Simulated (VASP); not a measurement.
# Band-edge properties of BaH2, part 2 of 11

Wanted: where the band edges of BaH2 lie, how heavy the carriers are and how strain moves the gap. The cell is generated by rule, not measured, and may not be a known phase.

VASP 6.6.1, plane waves and PAW; the level of theory is named at each step.

So far: The starting structure; Relaxation of the atoms.

### Step 3. Bands on a dense mesh

Level of this step: PBEsol; plane waves and PAW (Ba_sv, H); invented cell (VASP).

A dense even mesh and a path are solved together, since either alone can miss a band edge.

Input file INCAR:

```
SYSTEM = BaH2
PREC = Accurate
ENCUT = 400
EDIFF = 1E-06
NELM = 100
ISMEAR = 0
SIGMA = 0.02
LREAL = .FALSE.
ALGO = Normal
GGA = PS
NBANDS = 19
LORBIT = 11
LWAVE = .FALSE.
LCHARG = .FALSE.
KPAR = 4
ISIF = 2
```

Input file POSCAR:

```
BaH2
1.0
    3.8890879980      0.0000000000      0.0000000000
   -1.9445439990      3.3680490030      0.0000000000
    0.0000000000      0.0000000000      6.0754300000
Ba H
1 2
Direct
    0.0000000000      0.0000000000      0.0000000000
    0.3333333330      0.6666666670      0.1933749905
    0.6666666670      0.3333333330      0.8066250095
```

Input file KPOINTS:

```
Automatic mesh
0
Gamma
12 12 8
0 0 0
```

Input file KPOINTS_OPT:

```
Line mode
24
Line-mode
Reciprocal
  0.00000000   0.00000000   0.00000000 GAMMA
  0.50000000   0.00000000   0.00000000 M

  0.50000000   0.00000000   0.00000000 M
  0.33333333   0.33333333   0.00000000 K

  0.33333333   0.33333333   0.00000000 K
  0.00000000   0.00000000   0.00000000 GAMMA

  0.00000000   0.00000000   0.00000000 GAMMA
  0.00000000   0.00000000   0.50000000 A

  0.00000000   0.00000000   0.50000000 A
  0.50000000   0.00000000   0.50000000 L

  0.50000000   0.00000000   0.50000000 L
  0.33333333   0.33333333   0.50000000 H

  0.33333333   0.33333333   0.50000000 H
  0.00000000   0.00000000   0.50000000 A

  0.50000000   0.00000000   0.50000000 L
  0.50000000   0.00000000   0.00000000 M

  0.33333333   0.33333333   0.00000000 K
  0.33333333   0.33333333   0.50000000 H
```

The projector-augmented-wave data sets are Ba_sv and H (PBE family, release 64).

Launch:

```console
mpirun -np 4 vasp_std
```

The log of the run:

```text
[banner, memory and clock lines left out]
running    4 mpi-ranks, on    1 nodes
 distrk:  each k-point on    1 cores,    4 groups
 distr:  one band on    1 cores,    1 groups

 POSCAR found type information on POSCAR BaH
 POSCAR found :  2 types and       3 ions
 [... a notice as in an earlier step ...]

 LDA part: xc-table for (Slater+PW92), standard interpolation
 POSCAR, INCAR and KPOINTS ok, starting setup
 FFT: planning ... GRIDC
 FFT: planning ... GRID_SOFT
 FFT: planning ... GRID
 WAVECAR not read
 entering main loop
       N       E                     dE             d eps       ncg     rms          rms(c)
DAV:   1     0.451274643573E+02    0.45127E+02   -0.39838E+03  4978   0.418E+02
DAV:   2    -0.784908157036E+01   -0.52977E+02   -0.49760E+02  6749   0.103E+02
DAV:   3    -0.103775875687E+02   -0.25285E+01   -0.25137E+01  6361   0.208E+01
DAV:   4    -0.104358693622E+02   -0.58282E-01   -0.58243E-01  6503   0.283E+00
DAV:   5    -0.104374872307E+02   -0.16179E-02   -0.16178E-02  5950   0.379E-01    0.621E+00
DAV:   6    -0.942490636277E+01    0.10126E+01   -0.38683E-01  5669   0.251E+00    0.332E+00
DAV:   7    -0.908998195956E+01    0.33492E+00   -0.68754E-01  5721   0.285E+00    0.776E-01
DAV:   8    -0.910705367663E+01   -0.17072E-01   -0.49651E-02  5691   0.926E-01    0.265E-01
DAV:   9    -0.911317863318E+01   -0.61250E-02   -0.11760E-02  5579   0.388E-01    0.180E-01
DAV:  10    -0.911499034761E+01   -0.18117E-02   -0.18240E-03  5652   0.134E-01    0.372E-02
DAV:  11    -0.911543617427E+01   -0.44583E-03   -0.40550E-04  5831   0.682E-02    0.366E-02
DAV:  12    -0.911544735532E+01   -0.11181E-04   -0.14755E-04  5629   0.414E-02    0.309E-03
DAV:  13    -0.911544813467E+01   -0.77935E-06   -0.41487E-06  6001   0.780E-03
   1 F= -.91154481E+01 E0= -.91154481E+01  d E =-.130387E-35
 Start KPOINTS_OPT (optional k-point list driver)
k-point batch [1-131\216]
       N       E                     dE             ncg
DAV:   1    -0.112288500276E+05   -0.39287E+05     4978
DAV:   2    -0.183467583321E+05   -0.71179E+04     6715
DAV:   3    -0.187099941892E+05   -0.36324E+03     6411
DAV:   4    -0.187188921055E+05   -0.88979E+01     6578
DAV:   5    -0.187190304868E+05   -0.13838E+00     5911
DAV:   6    -0.187190339886E+05   -0.35017E-02     6333
DAV:   7    -0.187190340777E+05   -0.89134E-04     5128
DAV:   8    -0.187190340799E+05   -0.22091E-05     3957
DAV:   9    -0.187190340800E+05   -0.12920E-06     3278
k-point batch [132-216\216]
       N       E                     dE             ncg
DAV:   1     0.169187196474E+04   -0.34717E+05     3230
DAV:   2    -0.257391227772E+04   -0.42658E+04     4353
DAV:   3    -0.278196006923E+04   -0.20805E+03     4156
DAV:   4    -0.278610711109E+04   -0.41470E+01     4036
DAV:   5    -0.278622133390E+04   -0.11422E+00     3869
DAV:   6    -0.278622467176E+04   -0.33379E-02     4040
DAV:   7    -0.278622476507E+04   -0.93314E-04     3465
DAV:   8    -0.278622476743E+04   -0.23551E-05     2705
DAV:   9    -0.278622476759E+04   -0.16101E-06     2145
```

Elapsed: 91 s, on 4 MPI ranks of AMD EPYC 7R43, shared host; peak memory 1.1 GiB; 5.9 min of CPU time.

OUTCAR, selected parts (step 3):

```text
The static configuration has the point symmetry D_3d.

 Found    131 irreducible k-points:

   k-points           NKPTS =    131   k-points in BZ     NKDIM =    131   number of bands    NBANDS=     19

   NELECT =      12.0000    total number of electrons

 E-fermi :  -0.7372

 k-point     1 :       0.0000    0.0000    0.0000
  band No.  band energies     occupation
    ...
      2     -13.2167      2.00000
      3     -12.4610      2.00000
      4     -12.4610      2.00000
      5      -3.9394      2.00000
      6      -1.1362      2.00000
      7       0.9345      0.00000
      8       2.7950      0.00000
      9       2.7950      0.00000
     10       5.4988      0.00000
     11       5.4988      0.00000
    ...

 k-point     2 :       0.0833   -0.0000    0.0000
  band No.  band energies     occupation
    ...
      2     -13.1988      2.00000
      3     -12.5677      2.00000
      4     -12.4810      2.00000
      5      -3.7756      2.00000
      6      -1.3116      2.00000
      7       1.0457      0.00000
      8       2.6929      0.00000
      9       2.9672      0.00000
     10       5.3765      0.00000
     11       5.3995      0.00000
    ...

  Total        3.0684320      3.0684320     -0.2355399      0.0000000      0.0000000      0.0000000
  in kB       61.7765848     61.7765848     -4.7421131      0.0000000      0.0000000      0.0000000
  external PRESSURE =      39.6036855 kB  Pullay stress =       0.0000000 kB

 POSITION                                       TOTAL-FORCE (eV/Angst)
 -----------------------------------------------------------------------------------
      0.00000      0.00000      0.00000         0.000000      0.000000      0.000000
     -0.00000      2.24537      1.17484         0.000000      0.000000     -0.000558
      1.94454      1.12268      4.90059        -0.000000     -0.000000      0.000558
 -----------------------------------------------------------------------------------
    total drift:                               -0.000000     -0.000000     -0.000000

  FREE ENERGIE OF THE ION-ELECTRON SYSTEM (eV)
  ---------------------------------------------------
  free  energy   TOTEN  =        -9.1154481347 eV

  energy  without entropy=       -9.1154481347  energy(sigma->0) =       -9.11544813

 total charge
# of ion       s       p       d       tot
------------------------------------------
    1        2.033   5.605   0.317   7.956
    2        0.528   0.002   0.000   0.530
    3        0.528   0.002   0.000   0.530
--------------------------------------------------
tot          3.089   5.609   0.317   9.015

[... 5 parts as in an earlier step ...]

[... 7 further parts left out ...]
```

This step gave:

```
SCF cycles                        : 13
bands                             : 19
irreducible k-points              : 131
Fermi energy                      : -0.7372 eV
pressure                          : 3.960 GPa
least gap on mesh and path        : 1.406 eV
least direct gap on mesh and path : 1.406 eV
```

The electronic bands at the labelled points (eV, zero at the valence-band top; v1 is the highest filled band, c1 the lowest empty one):

| point | v2 | v1 | c1 | c2 | c3 | c4 |
| --- | --- | --- | --- | --- | --- | --- |
| Γ | -3.03 | -0.23 | 1.84 | 3.70 | 3.70 | 6.41 |
| 0.48 of the way | -2.07 | -1.08 | 2.50 | 3.08 | 5.04 | 5.83 |
| M | -2.37 | -0.13 | 1.62 | 3.73 | 5.25 | 6.05 |
| 0.48 of the way | -2.00 | -0.48 | 2.08 | 3.91 | 4.22 | 6.65 |
| K | -1.22 | -1.22 | 3.16 | 3.16 | 4.15 | 6.56 |
| 0.52 of the way | -1.71 | -1.34 | 2.83 | 2.87 | 4.71 | 5.53 |
| Γ | -3.03 | -0.23 | 1.84 | 3.70 | 3.70 | 6.41 |
| 0.48 of the way | -2.94 | -0.48 | 2.34 | 3.71 | 3.71 | 5.79 |
| A | -2.82 | -0.73 | 3.22 | 3.72 | 3.72 | 4.48 |
| 0.52 of the way | -1.92 | -1.15 | 2.33 | 4.14 | 4.91 | 5.25 |
| L | -2.43 | 0.00 | 1.41 | 4.93 | 5.10 | 5.31 |
| 0.48 of the way | -2.06 | -0.42 | 1.88 | 4.13 | 5.07 | 6.16 |
| H | -1.26 | -1.26 | 3.02 | 3.02 | 5.27 | 6.81 |
| 0.48 of the way | -1.60 | -1.33 | 2.39 | 4.06 | 4.52 | 5.42 |
| A | -2.82 | -0.73 | 3.22 | 3.72 | 3.72 | 4.48 |
| jump to L | -2.43 | 0.00 | 1.41 | 4.93 | 5.10 | 5.31 |
| 0.52 of the way | -2.40 | -0.07 | 1.53 | 4.07 | 5.18 | 6.03 |
| M | -2.37 | -0.13 | 1.62 | 3.73 | 5.25 | 6.05 |
| jump to K | -1.22 | -1.22 | 3.16 | 3.16 | 4.15 | 6.56 |
| 0.48 of the way | -1.24 | -1.24 | 3.09 | 3.09 | 4.52 | 7.04 |
| H | -1.26 | -1.26 | 3.02 | 3.02 | 5.27 | 6.81 |

Of the projections kept (Ba, H), the largest for each band there; the rest of the weight can lie on other orbitals:

| point | v2 | v1 | c1 | c2 | c3 | c4 |
| --- | --- | --- | --- | --- | --- | --- |
| Γ | H 0.62 | H 0.80 | Ba 0.98 | Ba 0.99 | Ba 0.99 | Ba 1.00 |
| M | H 0.58 | H 0.72 | Ba 0.97 | Ba 0.99 | Ba 0.99 | H 0.53 |
| K | H 0.61 | H 0.61 | Ba 0.99 | Ba 0.99 | Ba 0.99 | Ba 0.94 |
| Γ | H 0.62 | H 0.80 | Ba 0.98 | Ba 0.99 | Ba 0.99 | Ba 1.00 |
| A | H 0.61 | H 0.75 | Ba 0.96 | Ba 0.99 | Ba 0.99 | H 0.98 |
| L | H 0.58 | H 0.73 | Ba 0.98 | Ba 0.99 | Ba 0.98 | Ba 0.95 |

The electronic bands as a text plot (rows in eV, shown from -3.0 to 7.4 only):

```
    7.2 |+     +  ++   + +   ++        +        +             ++
    6.8 |         +++++   ++   +      + +     +++++  +       ++ +
    6.3 |+++  ++ +  + +++   ++++++++++       +        ++
    5.9 |   +++ +        +  +   +    +++    +    +++  +  ++++
    5.4 |    ++++         ++           ++ ++  ++   ++++ +   +
    5.0 |   +    +        +      +  ++++++++++  ++  +   ++++   ++
    4.6 |         +        +      ++ + ++         ++ + + +    +
    4.1 |  +       +++++++  +       + +     +      +  +   +  +
    3.7 |++    ++++ +        +++++++ +       +   ++ ++ +   ++
    3.3 |  ++++      +++++ ++     +++         +++     ++     ++
    2.8 |           + ++ ++      +   +        +++    ++        ++
    2.4 |  +++     +    +  +    +     +          ++++
    2.0 |++   ++  +         ++++       ++    +
    1.5 |       ++                       ++++           +++++
    1.1 |
    0.7 |
    0.2 |
   -0.2 |**    ****          ***         ****           *****
   -0.6 |  *  *    *        *   ****    *    *         *
   -1.1 |   **      ***** **        ****      *****  **      ****
   -1.5 |           * ****                    *******
   -1.9 |    **    *      *           **     *       *
   -2.4 |  **  ****        *        **  *****         * *****
   -2.8 |**                 ********                   *
         Γ      M    K        Γ   A       L    H       A|L M|K  H
```

At this level the gap is 1.41 eV. At 4.0 GPa the cell is away from the equilibrium volume of this level: left free, it would expand.

### Step 4. Effective masses

Masses follow from the curvature at each edge; two step lengths test the parabola and the numerical noise.

Input file INCAR:

```
SYSTEM = BaH2
PREC = Accurate
ENCUT = 400
EDIFF = 1E-08
NELM = 100
ISMEAR = 0
SIGMA = 0.02
LREAL = .FALSE.
ALGO = Normal
GGA = PS
NBANDS = 12
LORBIT = 11
LWAVE = .FALSE.
LCHARG = .FALSE.
KPAR = 4
```

POSCAR is that of step 3.

Input file KPOINTS:

```
Automatic mesh
0
Gamma
8 8 6
0 0 0
```

Input file KPOINTS_OPT:

```
points round the band edges
26
Reciprocal
  0.5000000000   0.0000000000   0.5000000000 1
  0.5000000000   0.0000000000   0.5000000000 1
  0.4950482594   0.0024758703   0.5000000000 1
  0.5049517406  -0.0024758703   0.5000000000 1
  0.5000000000  -0.0042883332   0.5000000000 1
  0.5000000000   0.0042883332   0.5000000000 1
  0.5000000000   0.0000000000   0.4922645223 1
  0.5000000000   0.0000000000   0.5077354777 1
  0.4814309726   0.0092845137   0.5000000000 1
  0.5185690274  -0.0092845137   0.5000000000 1
  0.5000000000  -0.0160812494   0.5000000000 1
  0.5000000000   0.0160812494   0.5000000000 1
  0.5000000000   0.0000000000   0.4709919585 1
  0.5000000000   0.0000000000   0.5290080415 1
  0.4950482594   0.0024758703   0.5000000000 1
  0.5049517406  -0.0024758703   0.5000000000 1
  0.5000000000  -0.0042883332   0.5000000000 1
  0.5000000000   0.0042883332   0.5000000000 1
  0.5000000000   0.0000000000   0.4922645223 1
  0.5000000000   0.0000000000   0.5077354777 1
  0.4814309726   0.0092845137   0.5000000000 1
  0.5185690274  -0.0092845137   0.5000000000 1
  0.5000000000  -0.0160812494   0.5000000000 1
  0.5000000000   0.0160812494   0.5000000000 1
  0.5000000000   0.0000000000   0.4709919585 1
  0.5000000000   0.0000000000   0.5290080415 1
```

Launch:

```console
mpirun -np 4 vasp_std
```

The log of the run:

```text
[... set-up lines as in an earlier step ...]
 entering main loop
       N       E                     dE             d eps       ncg     rms          rms(c)
DAV:   1     0.570359492296E+02    0.57036E+02   -0.43145E+03  1200   0.666E+02
DAV:   2    -0.650898638632E+01   -0.63545E+02   -0.60437E+02  1528   0.139E+02
DAV:   3    -0.103092191517E+02   -0.38002E+01   -0.37827E+01  1584   0.379E+01
DAV:   4    -0.104346284042E+02   -0.12541E+00   -0.12535E+00  1692   0.618E+00
DAV:   5    -0.104375359877E+02   -0.29076E-02   -0.29075E-02  1656   0.767E-01    0.621E+00
DAV:   6    -0.942439096999E+01    0.10131E+01   -0.76444E-01  1420   0.397E+00    0.336E+00
DAV:   7    -0.909029661776E+01    0.33409E+00   -0.11109E+00  1460   0.435E+00    0.749E-01
DAV:   8    -0.910608804864E+01   -0.15791E-01   -0.71614E-02  1360   0.140E+00    0.245E-01
DAV:   9    -0.911428248139E+01   -0.81944E-02   -0.24339E-02  1336   0.689E-01    0.163E-01
DAV:  10    -0.911473121128E+01   -0.44873E-03   -0.16018E-03  1416   0.169E-01    0.385E-02
DAV:  11    -0.911537716497E+01   -0.64595E-03   -0.66439E-04  1316   0.114E-01    0.360E-02
DAV:  12    -0.911540558586E+01   -0.28421E-04   -0.16443E-04  1472   0.556E-02    0.352E-03
DAV:  13    -0.911541118718E+01   -0.56013E-05   -0.13663E-05  1392   0.170E-02    0.599E-03
DAV:  14    -0.911541172440E+01   -0.53721E-06   -0.12068E-06  1560   0.646E-03    0.558E-04
DAV:  15    -0.911541178620E+01   -0.61801E-07   -0.10482E-07  1520   0.175E-03    0.455E-04
DAV:  16    -0.911541177638E+01    0.98177E-08   -0.12012E-08  1444   0.591E-04
   1 F= -.91154118E+01 E0= -.91154118E+01  d E =-.947193E-38
 Start KPOINTS_OPT (optional k-point list driver)
k-point batch [1-26\26]
       N       E                     dE             ncg
DAV:   1    -0.173867527282E+04   -0.11145E+05      624
DAV:   2    -0.318568889974E+04   -0.14470E+04      792
DAV:   3    -0.326000278794E+04   -0.74314E+02      816
DAV:   4    -0.326188815327E+04   -0.18854E+01      940
DAV:   5    -0.326192949173E+04   -0.41338E-01      860
DAV:   6    -0.326192999572E+04   -0.50400E-03      976
DAV:   7    -0.326192999774E+04   -0.20168E-05      852
DAV:   8    -0.326192999774E+04   -0.53842E-08      932
```

Wall time 23 s (4 MPI ranks); peak memory 0.67 GiB; 84 s of CPU time.

Parts of OUTCAR (step 4):

```text
The static configuration has the point symmetry D_3d.

 Found     50 irreducible k-points:

   NELECT =      12.0000    total number of electrons

 E-fermi :  -0.7296

 k-point     1 :       0.0000    0.0000    0.0000
  band No.  band energies     occupation
    ...
      2     -13.2162      2.00000
      3     -12.4605      2.00000
      4     -12.4605      2.00000
      5      -3.9390      2.00000
      6      -1.1357      2.00000
      7       0.9352      0.00000
      8       2.7955      0.00000
      9       2.7955      0.00000
     10       5.4992      0.00000
     11       5.4992      0.00000
    ...

 k-point     2 :       0.1250   -0.0000    0.0000
  band No.  band energies     occupation
    ...
      2     -13.1768      2.00000
      3     -12.6896      2.00000
      4     -12.5039      2.00000
      5      -3.5875      2.00000
      6      -1.4971      2.00000
      7       1.1786      0.00000
      8       2.5632      0.00000
      9       3.1801      0.00000
     10       5.2896      0.00000
     11       5.3284      0.00000
    ...

  Total        3.0681604      3.0681604     -0.2381974      0.0000000      0.0000000      0.0000000
  in kB       61.7711168     61.7711168     -4.7956159      0.0000000      0.0000000      0.0000000
  external PRESSURE =      39.5822059 kB  Pullay stress =       0.0000000 kB

 POSITION                                       TOTAL-FORCE (eV/Angst)
 -----------------------------------------------------------------------------------
      0.00000      0.00000      0.00000         0.000000      0.000000      0.000000
     -0.00000      2.24537      1.17484         0.000000      0.000000     -0.000198
      1.94454      1.12268      4.90059        -0.000000     -0.000000      0.000198
 -----------------------------------------------------------------------------------
    total drift:                               -0.000000     -0.000000     -0.000000

  FREE ENERGIE OF THE ION-ELECTRON SYSTEM (eV)
  ---------------------------------------------------
  free  energy   TOTEN  =        -9.1154117764 eV

  energy  without entropy=       -9.1154117764  energy(sigma->0) =       -9.11541178

[... 9 parts as in an earlier step ...]

[... 5 further parts left out ...]
```

Numbers from this step:

* SCF cycles: 16
* bands: 12
* irreducible k-points: 50
* Fermi energy: -0.7296 eV
* pressure: 3.958 GPa

Central differences; holes have negative curvature. Effective masses along the Cartesian axes:

```csv
edge,band from the gap,direction,step (Å⁻¹),mass (electron masses)
VBM,-1,x,0.008,-0.3974
VBM,-1,y,0.008,-0.4716
VBM,-1,z,0.008,-2.703
VBM,-1,x,0.03,-0.3992
VBM,-1,y,0.03,-0.473
VBM,-1,z,0.03,-2.713
CBM,1,x,0.008,0.4331
CBM,1,y,0.008,0.4808
CBM,1,z,0.008,1.688
CBM,1,x,0.03,0.4353
CBM,1,y,0.03,0.4819
CBM,1,z,0.03,1.694
```

The run ends at a pressure of 3.96 GPa, with forces up to 2.0e-4 eV/Å.

[end of part 2 of 11]

[Lines on the potential files, build, host, timing and source positions are cut from VASP's logs without a mark.]

[Logs are printed without paths, hosts, clocks, repeated set-up lines and the standing remarks that a program may print on its own settings, such as how far it seeks lower states.]

[Hosts, paths, dates, database ids (printed as entryN), source tags and the programs' standing remarks are cut or masked in the printed files.]

[In band tables of VASP the shares of atoms and orbitals are scaled to a sum of 1 inside the atoms' spheres.]
